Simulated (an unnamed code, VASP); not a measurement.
**Cross-check of Ta2CF2 between VASP and the unnamed code**

Aim: how closely do two programs agree when they are given the same cell, functional and k mesh? The cell is taken from a series of runs on this material, whose earlier steps may have relaxed, scaled, displaced or heated it; both programs get it as it stands.

Method: plane waves, with VASP 6.6.1 beside it; PBE, in the unnamed code.

## 1. The structure

The cell holds 5 atoms: 1 C, 2 Ta and 2 F. Its edges and angles: a = 3.206 Å, b = 3.206 Å, c = 33.200 Å, α = 90.0°, β = 90.0°, γ = 120.0°. Vacuum lies along c.

## 2. The unnamed code: zone-centre phonons, PBE

The unnamed code runs on its PAW soft_1 files.

Second derivatives magnify differences that forces hide, and they need a tight electronic threshold.

Contents of input.yaml:

```yaml
crystal:
  lattice:
    - [3.2057835833, 0.0, 0.0]
    - [-1.6028917917, 2.7762900222, 0.0]
    - [0.0, 0.0, 33.2]
  atoms:
    - { symbol: C, position: [0.0, 0.0, 0.3012048193] }
    - { symbol: Ta, position: [0.3333333333, 0.6666666667, 0.3339935188] }
    - { symbol: Ta, position: [0.6666666667, 0.3333333333, 0.2684161197] }
    - { symbol: F, position: [0.6666666667, 0.3333333333, 0.3761822113] }
    - { symbol: F, position: [0.3333333333, 0.6666666667, 0.2262274272] }
  periodic: [true, true, false]
kpoints:
  mp_grid: { grid: [12, 12, 1] }
hamiltonian:
  xc: pbe
  pseudopotentials: { kind: paw, paw: { folder: soft_1 } }
scf:
  occupations: { method: methfessel_paxton, width: 0.2 }
output:
  eigenvalues: true
phonons:
  method: dfpt
```

On the command line:

```sh
$ dft run input.yaml --threads 4 --pin off --max-ram 16384MiB --backend cpu --events-out ev --progress --plain --runs-dir out
```

Numbers of over 12 decimals in the logs are rounded to 6 here.

The log of the run:

```text
Warning: crystal.symmetry: narrowed to the stabiliser of the run's FFT grids — unitary ops 12 → 6. A phonons.method: dfpt run fills in the rows of the dynamical matrix that it does not solve by its symmetry operations, which is exact only for operations that map its FFT grids onto themselves: filled in by any other, the frequencies could depend on the order in which like atoms are typed, or, by more than the grids' own error, on where the crystal sits among the grids' points. Excluded: 6 operations. The run can therefore solve more perturbations, solve them on more k-points, or both, and cost more. [rest of the remark cut]
Engine: dft, aarch64-unknown-linux-gnu
Pseudopotentials: kind: paw
Pseudopotential: C, paw, valence charge 4, recommended cutoff 420 eV (normal), soft_1/C.paw
Pseudopotential: Ta, paw, valence charge 13, recommended cutoff 420 eV (normal), soft_1/Ta.paw
Pseudopotential: F, paw, valence charge 7, recommended cutoff 420 eV (normal), soft_1/F.paw
Functional definition: PBE
  parameter kappa = 0.804
  parameter beta = 0.066725
  exchange = pbe_x(kappa = kappa, mu = beta*pi^2/3)
  correlation = pbe_c(beta = beta)
Crystal: 5 atoms, lattice volume = 295.486 Å³
Basis set: ecut = 420 eV, 5847 PW (Γ), exchange–correlation on 48×48×450 points (8 copies of the dense FFT grid, shifted against one another)
Bands: 27, of which v1, the nominal top of the filled ones, is band 22 counted from 1 (21 counted from 0)
Symmetry: 12 space group operations
k-points: 43 of 144 (irreducible under 2 space group operations, time reversal used)
Non-local potential: C, projectors of the file, l = 0: 2, l = 1: 2, l = 2: 1
Non-local potential: Ta, projectors of the file, l = 0: 3, l = 1: 2, l = 2: 2, l = 3: 1
Non-local potential: F, projectors of the file, l = 0: 2, l = 1: 2, l = 2: 1
PAW form: soft (Blöchl's): semilocal exchange-correlation on the pseudo side does not see the compensation charge
PAW one-centre angular grid: C, 110 points (default); XC on 64 Gauss nodes
PAW one-centre angular grid: Ta, 590 points (default); XC on 64 Gauss nodes
PAW one-centre angular grid: F, 110 points (default); XC on 64 Gauss nodes
Initial density: superposition of atomic densities (neutral atoms: chi_scale 0, normalization atom)
Initial wavefunctions: pseudopotential atomic-orbital guess
Functional: x = pbe(κ = 0.804, μ = 0.219515), c = pbe(β = 0.066725)
SCF iter   1: F=—  HF=-21741.039159 eV  |F-HF|=—  |Δ(HF+E_count)|=         —  Δρ=5.78e-2  dr2=1.71e1  ethr=3.10e-3  ⟨swp⟩=10.7  Hψ=8018  notcnv=0
preconditioner: auto → LDOS  [insulator: Δε(μ)=0.273 eV  Ē_g=9.575 eV  σ=0.200 eV  W_gap=0.72  n_scr=20 (ndim 8)  ℏωp=10.6 eV  f_vac=0.767  D(μ)=1.28/eV (n_scr^D=8)  ε∞_Penn≈2.2  β→1.0]
SCF iter   2: F=—  HF=-21739.384480 eV  |F-HF|=—  |Δ(HF+E_count)|=    1.65e0  S|Δr|=    0.00e0  Δρ=5.88e-2  dr2=1.13e1  ethr=3.10e-3  ⟨swp⟩=6.1  Hψ=4653  notcnv=0  defer=18
SCF iter   3: F=—  HF=-21736.474941 eV  |F-HF|=—  |Δ(HF+E_count)|=    2.91e0  S|Δr|=    0.00e0  Δρ=7.92e-3  dr2=1.49e-1  ethr=3.10e-3  ⟨swp⟩=4.3  Hψ=3765  notcnv=0  defer=18
SCF iter   4: F=—  HF=-21736.436982 eV  |F-HF|=—  |Δ(HF+E_count)|=   3.80e-2  S|Δr|=    0.00e0  Δρ=2.24e-3  dr2=1.96e-2  ethr=3.39e-4  ⟨swp⟩=3.1  Hψ=2816  notcnv=0  defer=18
SCF iter   5: F=—  HF=-21736.436454 eV  |F-HF|=—  |Δ(HF+E_count)|=   5.29e-4  S|Δr|=    0.00e0  Δρ=4.74e-4  dr2=9.98e-4  ethr=4.45e-5  ⟨swp⟩=3.0  Hψ=2404  notcnv=0  defer=18
SCF iter   6: F=—  HF=-21736.436413 eV  |F-HF|=—  |Δ(HF+E_count)|=   4.08e-5  S|Δr|=    0.00e0  Δρ=1.77e-4  dr2=4.53e-5  ethr=2.27e-6  ⟨swp⟩=3.7  Hψ=2620  notcnv=0  defer=18
SCF iter   7: F=—  HF=-21736.436472 eV  |F-HF|=—  |Δ(HF+E_count)|=   5.93e-5  S|Δr|=    0.00e0  Δρ=3.89e-5  dr2=4.00e-6  ethr=1.03e-7  ⟨swp⟩=3.7  Hψ=2798  notcnv=0  defer=18
SCF iter   8: F=—  HF=-21736.436297 eV  |F-HF|=—  |Δ(HF+E_count)|=   1.76e-4  S|Δr|=    0.00e0  Δρ=7.16e-6  dr2=2.13e-7  ethr=9.10e-9  ⟨swp⟩=3.9  Hψ=2743  notcnv=0  defer=18
SCF iter   9: F=—  HF=-21736.436297 eV  |F-HF|=—  |Δ(HF+E_count)|=   3.75e-7  S|Δr|=    0.00e0  Δρ=1.39e-6  dr2=5.50e-9  ethr=4.83e-10  ⟨swp⟩=3.3  Hψ=2556  notcnv=0  defer=18
SCF iter  10: F=—  HF=-21736.436297 eV  |F-HF|=—  |Δ(HF+E_count)|=   3.55e-8  S|Δr|=    0.00e0  Δρ=3.31e-7  dr2=3.11e-10  ethr=1.25e-11  ⟨swp⟩=3.9  Hψ=2895  notcnv=0  defer=18
SCF iter  11: F=—  HF=-21736.436297 eV  |F-HF|=—  |Δ(HF+E_count)|=   1.22e-9  S|Δr|=    0.00e0  Δρ=8.76e-8  dr2=1.29e-11  ethr=1.00e-12  ⟨swp⟩=3.7  Hψ=2602  notcnv=0  defer=18
SCF iter  12: F=-21736.436297 eV  HF=-21736.436297 eV  |F-HF|=6.55e-11  |Δ(HF+E_count)|=  7.82e-10  S|Δr|=    0.00e0  Δρ=2.22e-8  dr2=9.85e-13  ethr=1.00e-12  ⟨swp⟩=19.0  Hψ=11270  notcnv=0
SCF 1 converged in 12 iterations: F = -21736.436297 eV  dr2 = 9.85e-13
  greatest PAW one-centre occupation: 0.999 electrons in one spin orbital (limit 2), on the Ta atom at site 2 (counted from 0), in its partial waves of l = 0
DFPT response loops at Γ: preconditioner auto → none (partly filled bands, converged f_vac=0.776); β = 0.50; Broyden in place of MSR1
SCF converged after 12 iterations
Stability not checked: this state was not tested for a lower state beside it, because cold or Methfessel-Paxton smearing, or corrected tetrahedra, fill the levels in a way that the test cannot read (fill_not_monotonic; see scf.lower_state_search)
Free energy (F): -21736.436297 eV
Harris-Foulkes:  -21736.436297 eV  (|F-HF|=6.55e-11)
Internal energy: -21736.435320 eV  (E = F + TS)
E sigma→0 (E₀):  -21736.436053 eV
Entropy (-TS):   -0.000978 eV (-0.196 meV/atom)
Fermi energy:    -3.802691 eV
--- Per-component energies (eV) ---
  E_band       = -1139.734105
  E_kinetic    = 1272.083102
  E_local      = -127305.953975  (includes V_loc(G=0)·N_el)
  E_nonlocal   = 175.601910
  E_hartree    = 62900.850858
  E_xc         = -844.734456
  E_vxc        = -724.436169  (∫ρ·V_xc dr)
  E_paw        = -17118.797122  (= ΣΔE_a)
  E_vpaw       = -358.732303  (= ΣTr[D̂ρ^β])
  E_aug_tail   = 0.001605  (compensation charges beyond the density's cutoff)
  E_ewald      = 59184.512757
  E_smearing   = -0.000978  (= −TS)
  E_closure    = 0.000000  (closes the sum)
  Σ components = -21736.436297   (vs F -21736.436297, Δ=0.00e0)
--- Band table (eV; the first three rows and the last of 43) ---
  k-point 0: bands = [... 18 lower, -8.9745, -8.9745, -5.5773, -5.5773, -4.3416, -3.2711, -2.4820, -2.4820, ... 1 higher]
  k-point 1: bands = [... 18 lower, -9.1847, -9.0063, -5.8088, -5.4190, -4.3077, -2.9588, -2.7084, -2.5271, ... 1 higher]
  k-point 2: bands = [... 18 lower, -9.4903, -9.0568, -6.3080, -4.9704, -4.2447, -3.0777, -2.5608, -2.3806, ... 1 higher]
  k-point 42: bands = [... 18 lower, -9.7141, -8.9469, -5.7314, -5.4553, -2.5155, -2.2615, -1.8119, -0.9275, ... 1 higher]
--- Phonons (Γ-DFPT): 10 representative perturbations + reference, on 43 of 144 k-points (Σ response iterations 52) ---
  ASR residual: 4.414e-5 → 0.000e0 eV/Å²; symmetrization residual: 2.925e-5 eV/Å²
  The last average, over the group as it would stand without the narrowing to the FFT grids, took up to 5.314e-6 eV/Å² of the zone centre's force constants
  ASR residual per site (eV/Å²): 4.41e-5 1.34e-5 1.56e-5 1.91e-5 1.51e-5
  Γ frequencies (cm⁻¹): 0.00 0.00 0.00 145.42 145.42 171.85 171.85 189.56 189.56 205.40 382.38 410.69 563.99 762.29 762.29
  non-analytic LO–TO correction: not included (Born effective charges unavailable; polar crystals: no LO–TO splitting at Γ)
```

Wall time 2.4 min (4 threads of Arm Neoverse V1, shared host); peak memory 1.5 GiB.

Reading the cycles: dr2 is the Hartree energy of the density residual (eV), the measure of convergence; HF is the Harris–Foulkes estimate of the energy, which meets the free energy F at convergence.

## 3. VASP: zone-centre phonons, PBE

The same cell, functional, mesh and smearing now go to VASP, with its own data sets.

Lines of VASP's logs that name or quote its potential files are left out.

Contents of INCAR:

```
SYSTEM = Ta2CF2
PREC = Accurate
ENCUT = 600
EDIFF = 1E-08
NELM = 120
ISMEAR = 1
SIGMA = 0.2
LREAL = .FALSE.
ALGO = Normal
GGA = PE
NBANDS = 26
LASPH = .TRUE.
LORBIT = 11
LWAVE = .FALSE.
LCHARG = .FALSE.
ISIF = 2
IBRION = 8
GGA_COMPAT = .FALSE.
NELMDL = -8
KPAR = 2
```

Contents of POSCAR:

```
Ta2CF2
1.0
    3.2057835833      0.0000000000      0.0000000000
   -1.6028917917      2.7762900222      0.0000000000
    0.0000000000      0.0000000000     33.2000000000
C Ta F
1 2 2
Direct
    0.0000000000      0.0000000000      0.3012048193
    0.3333333333      0.6666666667      0.3339935188
    0.6666666667      0.3333333333      0.2684161198
    0.6666666667      0.3333333333      0.3761822113
    0.3333333333      0.6666666667      0.2262274272
```

Contents of KPOINTS:

```
Automatic mesh
0
Gamma
12 12 1
0 0 0
```

PAW data sets: C, Ta_pv and F (PBE family, release 64).

On the command line:

```sh
$ mpirun -np 2 vasp_std
```

The log of the run:

```text
[banner, memory and clock lines left out]
running    2 mpi-ranks, on    1 nodes
 distrk:  each k-point on    1 cores,    2 groups
 distr:  one band on    1 cores,    1 groups

 POSCAR found type information on POSCAR C TaF
 POSCAR found :  3 types and       5 ions
 LDA part: xc-table for (Slater+PW92), standard interpolation
 POSCAR, INCAR and KPOINTS ok, starting setup
 FFT: planning ... GRIDC
 FFT: planning ... GRID_SOFT
 FFT: planning ... GRID
 WAVECAR not read
 entering main loop
       N       E                     dE             d eps       ncg     rms          rms(c)
DAV:   1     0.375801612760E+03    0.37580E+03   -0.21026E+04  1188   0.136E+03
DAV:   2    -0.830673232626E+01   -0.38411E+03   -0.37814E+03  1306   0.319E+02
DAV:   3    -0.501224047960E+02   -0.41816E+02   -0.41446E+02  1224   0.105E+02
DAV:   4    -0.510391850158E+02   -0.91678E+00   -0.90673E+00  1308   0.166E+01
DAV:   5    -0.510584939744E+02   -0.19309E-01   -0.19260E-01  1262   0.217E+00
DAV:   6    -0.510590752604E+02   -0.58129E-03   -0.58103E-03  1336   0.376E-01
DAV:   7    -0.510590983834E+02   -0.23123E-04   -0.23120E-04  1270   0.702E-02
DAV:   8    -0.510590994632E+02   -0.10798E-05   -0.10797E-05  1336   0.152E-02    0.314E+01
DAV:   9    -0.444192874241E+02    0.66398E+01   -0.33199E+01  1220   0.323E+01    0.123E+01
DAV:  10    -0.443567740947E+02    0.62513E-01   -0.17466E+00  1198   0.853E+00    0.484E+00
DAV:  11    -0.443050631391E+02    0.51711E-01   -0.26959E-01  1124   0.298E+00    0.810E-01
DAV:  12    -0.442993328473E+02    0.57303E-02   -0.24909E-02  1300   0.101E+00    0.245E-01
DAV:  13    -0.442977655486E+02    0.15673E-02   -0.14173E-02  1230   0.664E-01    0.150E-01
DAV:  14    -0.442968370096E+02    0.92854E-03   -0.45853E-03  1266   0.359E-01    0.498E-02
[...]
DAV:  22    -0.442976771816E+02   -0.30344E-04   -0.85868E-07  1060   0.375E-03    0.143E-03
DAV:  23    -0.442976891977E+02   -0.12016E-04   -0.50459E-07  1036   0.248E-03    0.503E-04
DAV:  24    -0.442976941729E+02   -0.49752E-05   -0.18313E-07  1124   0.196E-03    0.467E-04
DAV:  25    -0.442976953390E+02   -0.11661E-05   -0.26141E-08   990   0.771E-04    0.175E-04
DAV:  26    -0.442976959057E+02   -0.56671E-06   -0.17969E-08   974   0.513E-04    0.645E-05
DAV:  27    -0.442976959657E+02   -0.59971E-07   -0.48480E-10   822   0.157E-04    0.508E-05
DAV:  28    -0.442976960262E+02   -0.60473E-07   -0.10902E-09   834   0.129E-04    0.238E-05
DAV:  29    -0.442976960356E+02   -0.93814E-08    0.16520E-10   730   0.673E-05
   1 F= -.44297696E+02 E0= -.44297394E+02  d E =-.905829E-03
 Linear response reoptimize wavefunctions to high precision
DAV:   1    -0.442976960476E+02   -0.11991E-07    0.25216E-10   784   0.509E-05
DAV:   2    -0.442976960476E+02   -0.25466E-10    0.37422E-10   622   0.148E-05
 Linear response DOF=           6
 Linear response progress:
  Degree of freedom:   1/  6
       N       E                     dE             d eps       ncg     rms          rms(c)
RMM:   1    -0.121542736910E+00   -0.12154E+00    0.10539E-01  5069   0.165E+00
RMM:   2    -0.121190571517E+00    0.35217E-03   -0.11421E-02  3722   0.371E-01    0.250E-01
RMM:   3    -0.121378703928E+00   -0.18813E-03   -0.15667E-03  3736   0.167E-01    0.133E-01
RMM:   4    -0.122418884931E+00   -0.10402E-02   -0.12490E-03  3842   0.139E-01    0.211E-02
RMM:   5    -0.122270201698E+00    0.14868E-03   -0.72643E-05  3749   0.372E-02    0.816E-03
RMM:   6    -0.122263555207E+00    0.66465E-05   -0.11116E-05  4290   0.127E-02    0.255E-03
RMM:   7    -0.122256790622E+00    0.67646E-05   -0.12402E-06  4001   0.430E-03    0.106E-03
RMM:   8    -0.122258714575E+00   -0.19240E-05   -0.26435E-07  4229   0.131E-03    0.651E-04
RMM:   9    -0.122263137989E+00   -0.44234E-05   -0.18467E-08  4017   0.641E-04    0.160E-04
RMM:  10    -0.122264333678E+00   -0.11957E-05    0.10336E-08  4443   0.256E-04    0.378E-05
RMM:  11    -0.122264389049E+00   -0.55371E-07    0.29476E-08  4338   0.720E-05    0.244E-05
RMM:  12    -0.122264509688E+00   -0.12064E-06    0.52718E-09  4434   0.402E-05    0.575E-06
RMM:  13    -0.122264515656E+00   -0.59673E-08    0.22076E-08  4281   0.270E-05    0.163E-06
 first order change of Fermi-energy   0.70497E-03
 force on displaced ion       1 direction 1 : -25.023   0.000   0.000
 Linear response progress:
  Degree of freedom:   2/  6
[...]
RMM:  10    -0.141474125969E+00   -0.16708E-05   -0.17733E-07  1849   0.615E-04    0.115E-04
RMM:  11    -0.141474092951E+00    0.33017E-07   -0.31782E-08  1821   0.286E-04    0.334E-05
RMM:  12    -0.141474240254E+00   -0.14730E-06   -0.10573E-07  1801   0.121E-04    0.211E-05
RMM:  13    -0.141474232029E+00    0.82247E-08    0.94119E-09  1749   0.117E-04    0.157E-05
 first order change of Fermi-energy  -0.20203E-03
 force on displaced ion       1 direction 3 :  -0.000   0.000 -13.735
 Linear response progress:
  Degree of freedom:   3/  6
       N       E                     dE             d eps       ncg     rms          rms(c)
RMM:   1    -0.131736307348E+00   -0.13174E+00    0.12463E+01  4033   0.211E+01
RMM:   2    -0.164705016707E+00   -0.32969E-01   -0.45236E-02  6043   0.132E+00    0.157E-01
RMM:   3    -0.164525955458E+00    0.17906E-03   -0.98041E-03  6777   0.382E-01    0.859E-02
[...]
RMM:  18    -0.163963719526E+00   -0.41003E-07    0.19559E-08  7687   0.171E-04    0.152E-05
RMM:  19    -0.163963732098E+00   -0.12572E-07    0.11637E-07  7759   0.161E-04    0.157E-05
 first order change of Fermi-energy  -0.13361E-03
 force on displaced ion       2 direction 1 : -13.888   0.000   0.000
 Linear response progress:
  Degree of freedom:   4/  6
       N       E                     dE             d eps       ncg     rms          rms(c)
RMM:   1    -0.223118577642E+00   -0.22312E+00    0.12212E+01  1051   0.211E+01
RMM:   2    -0.258885135906E+00   -0.35767E-01   -0.53677E-02  1562   0.141E+00    0.289E-01
RMM:   3    -0.258277779717E+00    0.60736E-03   -0.89955E-03  1781   0.404E-01    0.202E-01
RMM:   4    -0.258385210610E+00   -0.10743E-03   -0.18586E-03  1716   0.212E-01    0.136E-01
RMM:   5    -0.257598593969E+00    0.78662E-03   -0.58914E-04  1826   0.139E-01    0.527E-02
RMM:   6    -0.257483161914E+00    0.11543E-03   -0.10129E-04  1793   0.576E-02    0.168E-02
RMM:   7    -0.257433165966E+00    0.49996E-04   -0.22644E-05  1911   0.310E-02    0.900E-03
RMM:   8    -0.257438924847E+00   -0.57589E-05   -0.79546E-06  1783   0.114E-02    0.452E-03
RMM:   9    -0.257434732686E+00    0.41922E-05   -0.29520E-05  1723   0.830E-03    0.190E-03
RMM:  10    -0.257411752345E+00    0.22980E-04   -0.16314E-05  1756   0.517E-03    0.112E-03
RMM:  11    -0.257398260011E+00    0.13492E-04   -0.58574E-06  1847   0.299E-03    0.769E-04
RMM:  12    -0.257386048715E+00    0.12211E-04   -0.17804E-05  1784   0.364E-03    0.848E-04
RMM:  13    -0.257374744898E+00    0.11304E-04   -0.84256E-06  1818   0.209E-03    0.265E-04
RMM:  14    -0.257368026855E+00    0.67180E-05   -0.26210E-06  1869   0.123E-03    0.181E-04
[...]
RMM:  23    -0.257364487039E+00    0.27459E-07   -0.60537E-07  1845   0.131E-04    0.239E-06
RMM:  24    -0.257364482102E+00    0.49372E-08   -0.57016E-07  1856   0.128E-04    0.714E-07
RMM:  25    -0.257364487141E+00   -0.50390E-08   -0.59484E-07  1790   0.124E-04    0.526E-07
RMM:  26    -0.257364490333E+00   -0.31925E-08   -0.58382E-07  1640   0.123E-04    0.413E-07
RMM:  27    -0.257364488197E+00    0.21357E-08   -0.56457E-07  1571   0.122E-04    0.243E-07
RMM:  28    -0.257364495451E+00   -0.72532E-08   -0.59842E-07  1599   0.122E-04    0.244E-07
RMM:  29    -0.257364496065E+00   -0.61492E-09   -0.62854E-07  1122   0.121E-04    0.120E-07
RMM:  30    -0.257364493154E+00    0.29116E-08   -0.56214E-07   990   0.121E-04    0.724E-08
 first order change of Fermi-energy   0.47190E+01
 force on displaced ion       2 direction 3 :   0.000  -0.000 -29.886
 Linear response progress:
  Degree of freedom:   5/  6
       N       E                     dE             d eps       ncg     rms          rms(c)
RMM:   1    -0.528952479656E+00   -0.52895E+00    0.70401E-01  7361   0.376E+00
RMM:   2    -0.524547579410E+00    0.44049E-02   -0.12043E-02  6179   0.673E-01    0.114E-01
RMM:   3    -0.525787737299E+00   -0.12402E-02   -0.17263E-03  6525   0.177E-01    0.657E-02
RMM:   4    -0.527188997246E+00   -0.14013E-02   -0.36424E-04  6730   0.870E-02    0.158E-02
RMM:   5    -0.527388968563E+00   -0.19997E-03   -0.50046E-05  7521   0.257E-02    0.557E-03
RMM:   6    -0.527348461310E+00    0.40507E-04   -0.40827E-06  6989   0.852E-03    0.340E-03
RMM:   7    -0.527339099476E+00    0.93618E-05   -0.77442E-07  7303   0.392E-03    0.182E-03
RMM:   8    -0.527335245213E+00    0.38543E-05   -0.97354E-08  7383   0.115E-03    0.106E-03
RMM:   9    -0.527336966755E+00   -0.17215E-05    0.20443E-08  6398   0.860E-04    0.154E-04
RMM:  10    -0.527336598809E+00    0.36795E-06   -0.66257E-08  7174   0.237E-04    0.548E-05
RMM:  11    -0.527336968373E+00   -0.36956E-06   -0.51588E-09  7231   0.139E-04    0.106E-05
RMM:  12    -0.527337050744E+00   -0.82371E-07   -0.67073E-10  7306   0.739E-05    0.558E-06
RMM:  13    -0.527337030601E+00    0.20143E-07    0.13423E-08  7728   0.580E-05    0.136E-06
RMM:  14    -0.527337028509E+00    0.20925E-08   -0.29894E-09  6883   0.523E-05    0.554E-07
 first order change of Fermi-energy   0.54258E-04
 force on displaced ion       4 direction 1 :  -2.262  -0.001   0.001
 Linear response progress:
  Degree of freedom:   6/  6
       N       E                     dE             d eps       ncg     rms          rms(c)
RMM:   1    -0.578301631428E+00   -0.57830E+00    0.70646E-01  1864   0.380E+00
RMM:   2    -0.570085817206E+00    0.82158E-02   -0.16119E-02  1602   0.777E-01    0.178E-01
RMM:   3    -0.570955387789E+00   -0.86957E-03   -0.24960E-03  1700   0.211E-01    0.120E-01
RMM:   4    -0.571386642517E+00   -0.43125E-03   -0.13559E-03  1772   0.156E-01    0.114E-01
RMM:   5    -0.571645391362E+00   -0.25875E-03   -0.42164E-04  1632   0.877E-02    0.232E-02
RMM:   6    -0.571613053559E+00    0.32338E-04   -0.61708E-05  1856   0.345E-02    0.109E-02
RMM:   7    -0.571413619510E+00    0.19943E-03   -0.31980E-06  1674   0.130E-02    0.361E-03
RMM:   8    -0.571360738170E+00    0.52881E-04   -0.12386E-06  1889   0.580E-03    0.219E-03
RMM:   9    -0.571303375784E+00    0.57362E-04    0.90749E-09  1705   0.459E-03    0.118E-03
RMM:  10    -0.571270242728E+00    0.33133E-04    0.56512E-07  1702   0.459E-03    0.678E-04
RMM:  11    -0.571253478581E+00    0.16764E-04    0.65860E-07  1763   0.265E-03    0.439E-04
RMM:  12    -0.571240276162E+00    0.13202E-04    0.74938E-07  1747   0.227E-03    0.221E-04
RMM:  13    -0.571239548639E+00    0.72752E-06    0.16429E-06  1729   0.766E-04    0.145E-04
RMM:  14    -0.571236551947E+00    0.29967E-05    0.15696E-06  1803   0.758E-04    0.786E-05
[...]
RMM:  20    -0.571235186047E+00    0.13094E-07    0.14402E-06  1870   0.106E-04    0.325E-06
RMM:  21    -0.571235183564E+00    0.24824E-08    0.15065E-06  1873   0.102E-04    0.237E-06
RMM:  22    -0.571235194055E+00   -0.10490E-07    0.14653E-06  1791   0.875E-05    0.108E-06
RMM:  23    -0.571235190903E+00    0.31517E-08    0.14543E-06  1766   0.893E-05    0.690E-07
RMM:  24    -0.571235186137E+00    0.47659E-08    0.14539E-06  1540   0.842E-05    0.542E-07
RMM:  25    -0.571235188358E+00   -0.22211E-08    0.14490E-06  1624   0.841E-05    0.213E-07
RMM:  26    -0.571235189563E+00   -0.12052E-08    0.14515E-06  1463   0.828E-05    0.151E-07
RMM:  27    -0.571235189642E+00   -0.78284E-10    0.14555E-06  1330   0.826E-05    0.883E-08
 first order change of Fermi-energy  -0.34058E+01
 force on displaced ion       4 direction 3 :  -0.000  -0.000  -9.965
 Linear response finished
```

(Continued in part 2 of 2.)

[Lines on the potential files, build, host, timing and source positions are cut from VASP's logs without a mark.]

[Logs are printed without paths, hosts, clocks, repeated set-up lines and the standing remarks that a program may print on its own settings, such as how far it seeks lower states.]

[Hosts, paths, dates, database ids (printed as entryN), source tags and the programs' standing remarks are cut or masked in the printed files.]

[VASP runs that did not converge can be left out without a line of their own.]
